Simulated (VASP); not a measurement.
Here is the system:

```xyz
2
Lattice="0.0000 2.1234 2.1022 2.1022 0.0000 2.1022 2.1022 2.1234 0.0000" Properties=species:S:1:pos:R:3 pbc="T T T"
Mg     0.0000     0.0000     0.0000
O      2.1022     2.1234     2.1022
```

Calculation: PBE GGA, VASP's PBE PAW potentials (set 64) (plane waves; VASP). Numerical set-up: 600 eV cut-off, 10×10×10 Γ-centred mesh, Gaussian smearing of 0.050 eV, potentials Mg O.

Give the stress tensor in GPa (positive for a compressed cell).

```
3.65  0.00  0.00
0.00  1.61  0.00
0.00  0.00  3.65
```
The pressure is its mean diagonal, 2.97 GPa.

The compound is MgO in the rock salt structure. This cell was strained or had an atom moved on purpose.
